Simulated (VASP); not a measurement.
# GaH₂OF₃: constrained RPA: how the levels kept from screening move one pair's Coulomb integrals

GaH₂OF₃, molecule in box, 7 atoms in the cell. PBE, constrained RPA for the effective Coulomb interaction; PAW potentials O_GW, Ga_d_GW, F_GW, H_GW (PBE set).

Room added around the molecule (Å): 8; Target states: HOMO and LUMO; Empty bands asked for: 380; Cutoff of the response function (eV): 80.

## Input

INCAR.step1:
```
SYSTEM = GaH2OF3
ENCUT = 490 ; PREC = Accurate
ISMEAR = -1 ; SIGMA = 0.02
LASPH = .True. ; EDIFF = 1E-7
GGA = PE ; ALGO = Normal
NELM = 150 ; LWAVE = .True.
LCHARG = .False.
```

INCAR.step2, as INCAR.step1 but for:
```
- NELM = 150
+ NELM = 40
+ NELMIN = 12
+ NBANDS = 401
+ LOPTICS = .True.
```

INCAR.step3:
```
SYSTEM = GaH2OF3
ENCUT = 490 ; PREC = Accurate
ISMEAR = -1 ; SIGMA = 0.02
LASPH = .True. ; GGA = PE
ALGO = CRPA ; NBANDS = 404
ENCUTGW = 80 ; PRECFOCK = Fast
LOCALIZED_BASIS = BLOCH ; LWAVE = .False.
LCHARG = .False. ; NTARGET_STATES = 21 22
```

INCAR.step4, as INCAR.step3 but for:
```
+ NCRPA_BANDS = 21 22
```

INCAR.step5 to INCAR.step6 change the same tag again: NCRPA_BANDS = 19 20 21 22 23, 19 20 21 22 23 24.

KPOINTS:
```
k-points
0
Gamma
  1 1 1
```

POSCAR:
```
GaH2OF3
1.0
   10.3800000000      0.0000000000      0.0000000000
    0.0000000000     11.1500000000      0.0000000000
    0.0000000000      0.0000000000     10.9200000000
O Ga F H
1 1 3 2
Direct
    0.3862186900      0.5590224200      0.5463370000
    0.5223651300      0.4493004500      0.4708974400
    0.5663728300      0.3867443900      0.6120879100
    0.4423940300      0.3586457400      0.3660989000
    0.6146001900      0.5688878900      0.4145970800
    0.3853998100      0.5466995500      0.6339011000
    0.4105635800      0.6413542600      0.5313370000
```

Commands (each step's output is kept before the next begins):
```
cat potpaw_PBE.64/O_GW/POTCAR potpaw_PBE.64/Ga_d_GW/POTCAR potpaw_PBE.64/F_GW/POTCAR potpaw_PBE.64/H_GW/POTCAR > POTCAR
cp INCAR.step1 INCAR
mpirun -np 4 vasp_std > vasp.out
cp INCAR.step2 INCAR
mpirun -np 4 vasp_std > vasp.out
cp INCAR.step3 INCAR
mpirun -np 4 vasp_std > vasp.out
rm WFULL*.tmp
cp INCAR.step4 INCAR
mpirun -np 4 vasp_std > vasp.out
rm WFULL*.tmp
cp INCAR.step5 INCAR
mpirun -np 4 vasp_std > vasp.out
rm WFULL*.tmp
cp INCAR.step6 INCAR
mpirun -np 4 vasp_std > vasp.out
```

## Result

- Smallest screened Coulomb mean in the table (eV): 6.65
- Largest (eV): 6.67

The same integrals with different levels kept from screening:

| Transitions left out of the screening | Number of target states | Screened Coulomb mean (eV) | Screened exchange between states (eV) | Bare exchange between states (eV) |
|---|---|---|---|---|
| nothing | 2 | 6.65 | 0.09 | 0.11 |
| HOMO and LUMO (bands 21 to 22) | 2 | 6.65 | 0.10 | 0.11 |
| HOMO-2 to LUMO+1 (bands 19 to 23) | 2 | 6.67 | 0.10 | 0.11 |
| HOMO-2 to LUMO+2 (bands 19 to 24) | 2 | 6.67 | 0.10 | 0.11 |

Target levels:

| Band | Energy (eV) | Occupation |
|---|---|---|
| 21 | -8.44 | 1.00 |
| 22 | -2.10 | 0.00 |

Limits: another level lies only 0.10 eV from the targets, so small changes of the settings can swap it in.

VASP 6.6.1 took 257 s on 4 cores (Intel Xeon Platinum 8375C @ 2.90GHz (Ice Lake)), a shared host.
